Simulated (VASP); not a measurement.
# Ca2TeS (P4/mmm) in VASP: G0W0 quasiparticle levels with PBE

Aim: the G0W0 quasiparticle levels of Ca2TeS with PBE.

All numbers are computed with VASP 6.6.1; they aren't measurements. Logs are shortened: lines on timing, memory, paths and dates and some standing lists are left out, and cuts for length are marked.

## Step 1: The cell of the first run

Symmetry: P4/mmm, No. 123, tetragonal system. Conventional cell: a = 4.297 Å, b = 4.297 Å, c = 6.077 Å, α = 90.00°, β = 90.00°, γ = 90.00°. S (site symmetry 4/mmm) has 6 Ca at 3.04 Å within 4.0 Å. Ca (site symmetry 4/mmm) has 2 S at 3.04 Å and 4 Te at 3.04 Å within 4.0 Å. Ca (site symmetry 4/mmm) has 2 Te at 3.04 Å and 4 S at 3.04 Å within 4.0 Å. Te (site symmetry 4/mmm) has 6 Ca at 3.04 Å within 4.0 Å.

## Step 2: G0W0 quasiparticle levels, PBE

File POSCAR:

```
Ca2TeS
1.0
    4.2973382771      0.0000000000      0.0000000000
    0.0000000000      4.2973382771      0.0000000000
    0.0000000000      0.0000000000      6.0769310685
S Ca Te
1 2 1
Direct
    0.0000000000      0.0000000000      0.0000000000
    0.0000000000      0.0000000000      0.5000000000
    0.5000000000      0.5000000000      0.0000000000
    0.5000000000      0.5000000000      0.5000000000
```

File INCAR.step1:

```
PREC = Accurate
ENCUT = 500
EDIFF = 1E-8
ISMEAR = 0
SIGMA = 0.01
LREAL = False
LASPH = True
NELM = 80
ALGO = Normal
LWAVE = True
LCHARG = False
GGA = PE
```

File INCAR.step2:

```
PREC = Accurate
ENCUT = 500
EDIFF = 1E-8
ISMEAR = 0
SIGMA = 0.01
LREAL = False
LASPH = True
NELM = 1
ALGO = Exact
LWAVE = True
LCHARG = False
GGA = PE
NBANDS = 350
LOPTICS = True
ISTART = 1
```

File INCAR.step3:

```
PREC = Accurate
ENCUT = 500
EDIFF = 1E-8
ISMEAR = 0
SIGMA = 0.01
LREAL = False
LASPH = True
ALGO = EVGW0
LWAVE = False
LCHARG = False
GGA = PE
NELMGW = 1
NBANDS = 350
ENCUTGW = 120.0
NOMEGA = 96
PRECFOCK = Fast
ISTART = 1
NBANDSGW = 24
OMEGAMAX = 20
```

File KPOINTS:

```
regular mesh
0
Gamma
  4 4 2
```

Potentials or basis: VASP PAW PBE potentials, release 64 (S_GW, Ca_sv_GW, Te_GW).

Run with:

```bash
$ cat potpaw_PBE.64/S_GW/POTCAR potpaw_PBE.64/Ca_sv_GW/POTCAR potpaw_PBE.64/Te_GW/POTCAR > POTCAR
$ cp INCAR.step1 INCAR
$ mpirun -np 1 vasp_std > vasp.out
$ cp INCAR.step2 INCAR
$ mpirun -np 1 vasp_std > vasp.out
$ cp INCAR.step3 INCAR
$ mpirun -np 1 vasp_std > vasp.out
```

OUTCAR:

```text
PREC = Accurate
   ENCUT = 500
   EDIFF = 1E-8
   ISMEAR = 0
   LREAL = False
   LASPH = True
   GGA = PE
   NELMGW = 1
   ENCUTGW = 120.0
   PRECFOCK = Fast
   ISTART = 1

 ion  position               nearest neighbor table
   1  0.000  0.000  0.000-
   2  0.000  0.000  0.500-   4 3.04   4 3.04   4 3.04   4 3.04
   3  0.500  0.500  0.000-   4 3.04   4 3.04
   4  0.500  0.500  0.500-   3 3.04   3 3.04   2 3.04   2 3.04   2 3.04   2 3.04

  LATTYP: Found a simple tetragonal cell.
 ALAT       =     4.2973382771
 C/A-ratio  =     1.4141151282

  Lattice vectors:

 A1 = (   4.2973382771,   0.0000000000,   0.0000000000)
 A2 = (   0.0000000000,   4.2973382771,   0.0000000000)
 A3 = (   0.0000000000,   0.0000000000,   6.0769310685)

Analysis of symmetry for initial positions (statically):
=====================================================================
 Subroutine PRICEL returns:
 Original cell was already a primitive cell.

 Routine SETGRP: Setting up the symmetry group for a
 simple tetragonal supercell.

 Subroutine GETGRP returns: Found 16 space group operations
 (whereof 16 operations were pure point group operations)
 out of a pool of 16 trial point group operations.

The static configuration has the point symmetry D_4h.

Analysis of symmetry for dynamics (positions and initial velocities):
=====================================================================
 Subroutine PRICEL returns:
 Original cell was already a primitive cell.

 Routine SETGRP: Setting up the symmetry group for a
 simple tetragonal supercell.

 Subroutine GETGRP returns: Found 16 space group operations
 (whereof 16 operations were pure point group operations)
 out of a pool of 16 trial point group operations.

The dynamic configuration has the point symmetry D_4h.

 Subroutine INISYM returns: Found 16 space group operations
 (whereof 16 operations are pure point group operations),
 and found     1 'primitive' translations

----------------------------------------------------------------------------------------

                                     Primitive cell

  volume of cell :     112.2234

  direct lattice vectors                    reciprocal lattice vectors
     4.297338277  0.000000000  0.000000000     0.232702183  0.000000000  0.000000000
     0.000000000  4.297338277  0.000000000     0.000000000  0.232702183  0.000000000
     0.000000000  0.000000000  6.076931069     0.000000000  0.000000000  0.164556746

  length of vectors
     4.297338277  4.297338277  6.076931069     0.232702183  0.232702183  0.164556746

  position of ions in fractional coordinates (direct lattice)
     0.000000000  0.000000000  0.000000000
     0.000000000  0.000000000  0.500000000
     0.500000000  0.500000000  0.000000000
     0.500000000  0.500000000  0.500000000

  ion indices of the primitive-cell ions
   primitive index   ion index
                 1           1
                 2           2
                 3           3
                 4           4

----------------------------------------------------------------------------------------

 KPOINTS: regular mesh

Automatic generation of k-mesh.
 Grid dimensions read from file:
 generate k-points for:    4    4    2

 Generating k-lattice:

  Cartesian coordinates                     Fractional coordinates (reciprocal lattice)
     0.058175546  0.000000000  0.000000000     0.250000000  0.000000000  0.000000000
     0.000000000  0.058175546  0.000000000     0.000000000  0.250000000  0.000000000
     0.000000000  0.000000000  0.082278373     0.000000000  0.000000000  0.500000000

  Length of vectors
     0.058175546  0.058175546  0.082278373

  Shift w.r.t. Gamma in fractional coordinates (k-lattice)
     0.000000000  0.000000000  0.000000000

 Subroutine IBZKPT returns following result:
 ===========================================

 Found     12 irreducible k-points:

 Following reciprocal coordinates:
            Coordinates               Weight
  0.000000  0.000000  0.000000      1.000000
  0.250000  0.000000  0.000000      4.000000
  0.500000  0.000000  0.000000      2.000000
  0.250000  0.250000  0.000000      4.000000
  0.500000  0.250000  0.000000      4.000000
  0.500000  0.500000  0.000000      1.000000
  0.000000  0.000000  0.500000      1.000000
  0.250000  0.000000  0.500000      4.000000
  0.500000  0.000000  0.500000      2.000000
  0.250000  0.250000  0.500000      4.000000
  0.500000  0.250000  0.500000      4.000000
  0.500000  0.500000  0.500000      1.000000
   k-points           NKPTS =     12   k-points in BZ     NKDIM =     32   number of bands    NBANDS=    350
   number of dos      NEDOS =    301   number of ions     NIONS =      4
   total plane-waves  NPLWV =  49152
   dimension x,y,z NGX =    32 NGY =   32 NGZ =   48
   dimension x,y,z NGXF=    64 NGYF=   64 NGZF=   96
   ions per type =               1   2   1
   NGX,Y,Z   is equivalent  to a cutoff of  12.38, 12.38, 13.13 a.u.
   NGXF,Y,Z  is equivalent  to a cutoff of  24.76, 24.76, 26.26 a.u.
 SYSTEM =  unknown system
   PREC   = accura    normal or accurate (medium, high low for compatibility)
   ISTART =      1    job   : 0-new  1-cont  2-samecut
   ICHARG =      0    charge: 1-file 2-atom 10-const
   ISPIN  =      1    spin polarized calculation?
   LNONCOLLINEAR =      F non collinear calculations
   LSORBIT =      F    spin-orbit coupling
   LASPH  =      T    aspherical Exc in radial PAW
   ENCUT  =  500.0 eV  36.75 Ry    6.06 a.u.   7.84  7.84 11.08*2*pi/ulx,y,z
   NELM   =     60;   NELMIN=  2; NELMDL=  0     # of ELM steps
   EDIFF  = 0.1E-07   stopping-criterion for ELM
   LREAL  =      F    real-space projection
   EDIFFG = 0.1E-06   stopping-criterion for IOM
   NSW    =      0    number of steps for IOM
   IBRION =     -1    ionic relax: 0-MD 1-quasi-New 2-CG
   NFREE  =      0    steps in history (QN), initial steepest desc. (CG)
   ISIF   =      0    stress and relaxation
   ISYM   =      3    0-nonsym 1-usesym 2-fastsym
   POTIM  = 0.5000    time-step for ionic-motion
   TEBEG  =    0.0;   TEEND  =   0.0 temperature during run
   PSTRESS=    0.0 pullay stress
   NELECT =      32.0000    total number of electrons
   NUPDOWN=      -1.0000    fix difference up-down
   EMIN   =  10.00;   EMAX   =-10.00  energy-range for DOS
   EFERMI =   0.00;   METHOD = LEGACY
   ISMEAR =     0;   SIGMA  =   0.01  broadening in eV -4-tet -1-fermi 0-gaus
   EFERMI_NEDOS =   21; number of points for ismear=-14 and -15
   IALGO  =     38    algorithm
   IMIX   =      4    mixing-type and parameters
     AMIX     =   0.40;   BMIX     =  1.00
     AMIX_MAG =   1.60;   BMIX_MAG =  1.00
  volume/ion in A,a.u.               =      28.06       189.33
  Fermi-wavevector in a.u.,A,eV,Ry     =   1.077532  2.036241 15.797401  1.161076
  Thomas-Fermi vector in A             =   2.213447
   LORBIT       =      0    0 simple, 1 ext, 2 COOP (PROOUT), +10 PAW based schemes
   GGA     = PE    functional components
   LHFCALC =     T    Hartree Fock is set to
   PRECFOCK=fast      Normal, Fast or Accurate (Low or Medium for compatibility)
   ENCUT4O =  -1.0   cutoff for four orbital integrals eV
   NKREDX  =     1    reduce k-point grid by
   NKREDY  =     1    reduce k-point grid by
   NKREDZ  =     1    reduce k-point grid by
   AEXX    =    1.0000 exact exchange contribution
   HFSCREEN=    0.0000 screening length (either q_TF or 0.3 A-1)
   HFSCREENC=   0.0000 screening length for correlation (either q_TF or 0.3 A-1)
   ENCUTFOCK=  -1.0 apply spherical cutoff to Coloumb kernel
   IVDW    =     0    specifies the selected vdW correction
   LEPSILON=     F    determine dielectric tensor
   LRPA    =     F    only Hartree local field effects (RPA)
   LRPAFORCE           =     F    calculate RPA forces
   ENCUTGW             = 120.0    cutoff for response function in eV
   ENCUTGWSOFT         =  96.0    soft cutoff for Coulomb kernel in GW response function in eV
   ENCUTLF             =  -1.0    cutoff for local field effects
   NELMGW              =     1    number of iterations in solving QP/BSE equation
   NELMHF              =     1    number of iterations in the inner HF iteration
   NKREDLFX            =     1    NKREDLFY  =   1   NKREDLFZ  =   1
 non-spin polarized calculation
 Gauss-broadening in eV      SIGMA  =   0.01
  energy-cutoff  :      500.00
  volume of cell :      112.22
 maximum number of plane-waves:      2916
 NGX is ok and might be reduce to    32
  NGX = 18; NGY = 18; NGZ = 28
   NGX = 15   NGY = 15   NGZ = 23
 maximum number of plane-waves:       352
 NGX is ok and might be reduce to    18

 QP shifts <psi_nk| G(iteration)W_0 |psi_nk>: iteration 1
 for sc-GW calculations column KS-energies equals QP-energies in previous step
 and V_xc(KS)=  KS-energies - (<T + V_ion + V_H > + <T+V_H+V_ion>^1  + <V_x>^1)

 k-point   1 :       0.0000    0.0000    0.0000
  band No.  KS-energies  QP-energies   sigma(KS)   V_xc(KS)     V^pw_x(r,r')   Z            occupation Imag(sigma)

      1     -35.8315     -37.0469     -22.8270     -20.7357     -34.4468       0.5812       2.0000       0.5358
      2     -35.6947     -36.7963     -22.6505     -20.7394     -34.4558       0.5764       2.0000       0.5628
      3     -16.8978     -18.6225     -22.3810     -19.8577     -27.8278       0.6835       2.0000       0.1892
      4     -16.8000     -18.5369     -22.4506     -19.9230     -27.8387       0.6872       2.0000       0.1568
      5     -16.8000     -18.5369     -22.4506     -19.9230     -27.8387       0.6872       2.0000       0.1568
      6     -16.7364     -18.3465     -22.2679     -19.9173     -27.8556       0.6850       2.0000       0.1875
[... 16 lines left out ...]
     23       8.2337       9.6240     -11.5366     -13.3681      -7.2436       0.7591       0.0000      -0.0696
     24       9.0676      10.7881     -12.0210     -14.3204      -7.3215       0.7482       0.0000      -0.0884

 k-point   2 :       0.2500    0.0000    0.0000
  band No.  KS-energies  QP-energies   sigma(KS)   V_xc(KS)     V^pw_x(r,r')   Z            occupation Imag(sigma)

      1     -35.8308     -37.0510     -22.8278     -20.7369     -34.4477       0.5836       2.0000       0.5365
      2     -35.6939     -36.8000     -22.6510     -20.7406     -34.4567       0.5790       2.0000       0.5638
      3     -16.8943     -18.6243     -22.3902     -19.8689     -27.8344       0.6861       2.0000       0.1878
      4     -16.8171     -18.5354     -22.4039     -19.8869     -27.8130       0.6827       2.0000       0.1774
      5     -16.7966     -18.5370     -22.4577     -19.9324     -27.8409       0.6892       2.0000       0.1548
      6     -16.7618     -18.3513     -22.1933     -19.8583     -27.8164       0.6808       2.0000       0.2172
[... 16 lines left out ...]
     23       9.4802      10.8467     -11.8617     -13.6991      -7.2969       0.7437       0.0000      -0.0896
     24       9.6360      11.3751     -12.0053     -14.4379      -6.5965       0.7149       0.0000      -0.1199

 k-point   3 :       0.5000    0.0000    0.0000
  band No.  KS-energies  QP-energies   sigma(KS)   V_xc(KS)     V^pw_x(r,r')   Z            occupation Imag(sigma)

      1     -35.8301     -37.0572     -22.8286     -20.7382     -34.4487       0.5870       2.0000       0.5371
      2     -35.6932     -36.8010     -22.6516     -20.7419     -34.4575       0.5801       2.0000       0.5647
      3     -16.8909     -18.6263     -22.4000     -19.8804     -27.8412       0.6888       2.0000       0.1864
      4     -16.8340     -18.5364     -22.3609     -19.8534     -27.7888       0.6789       2.0000       0.1974
      5     -16.7934     -18.5358     -22.4643     -19.9416     -27.8429       0.6907       2.0000       0.1530
      6     -16.7874     -18.3617     -22.1178     -19.7988     -27.7780       0.6789       2.0000       0.2480
[... 218 lines left out ...]
      1     -35.8296     -37.0587     -22.8283     -20.7392     -34.4493       0.5883       2.0000       0.5385
      2     -35.6922     -36.8077     -22.6514     -20.7434     -34.4584       0.5846       2.0000       0.5666
      3     -16.8986     -18.5949     -22.3160     -19.8425     -27.8078       0.6858       2.0000       0.2192
      4     -16.8317     -18.5457     -22.3751     -19.8547     -27.7917       0.6801       2.0000       0.1860
      5     -16.8084     -18.5516     -22.4439     -19.9107     -27.8255       0.6881       2.0000       0.1575
      6     -16.7728     -18.3722     -22.2022     -19.8506     -27.8144       0.6801       2.0000       0.2115
[... 16 lines left out ...]
     23       9.8063      11.3010     -11.5765     -13.6302      -6.5422       0.7278       0.0000      -0.1140
     24      10.0550      11.4911     -11.7339     -13.7091      -6.7487       0.7271       0.0000      -0.1087

 k-point  12 :       0.5000    0.5000    0.5000
  band No.  KS-energies  QP-energies   sigma(KS)   V_xc(KS)     V^pw_x(r,r')   Z            occupation Imag(sigma)

      1     -35.8289     -37.0616     -22.8292     -20.7402     -34.4498       0.5901       2.0000       0.5401
      2     -35.6913     -36.8081     -22.6523     -20.7448     -34.4591       0.5855       2.0000       0.5689
      3     -16.8907     -18.6062     -22.3600     -19.8756     -27.8283       0.6905       2.0000       0.2023
      4     -16.8236     -18.5589     -22.4236     -19.8796     -27.8094       0.6821       2.0000       0.1614
      5     -16.8236     -18.5589     -22.4236     -19.8796     -27.8094       0.6821       2.0000       0.1614
      6     -16.7721     -18.3754     -22.2029     -19.8405     -27.8131       0.6787       2.0000       0.2048
[... 16 lines left out ...]
     23       9.6103      11.4377     -12.2621     -14.7451      -7.2786       0.7359       0.0000      -0.1121
     24       9.8115      11.5356     -12.7583     -15.1349      -7.7133       0.7255       0.0000      -0.1003
```

Wall time 44 min (1 thread of Intel Xeon 8259CL, shared host); peak memory 2.5 GiB.

Results:

- Quasiparticle gap: 3.23 eV
- Least direct quasiparticle gap: 3.23 eV
- Band gap of the starting levels on the mesh: 1.77 eV
- Least direct gap of the starting levels on the mesh: 1.77 eV

Caveat: the k points lie up to 0.52 Å⁻¹ apart; bands, screening cutoff and mesh are small and nothing is extrapolated, so the quasiparticle values aren't converged; spin-orbit coupling is left out, which moves the levels of the heavy elements.
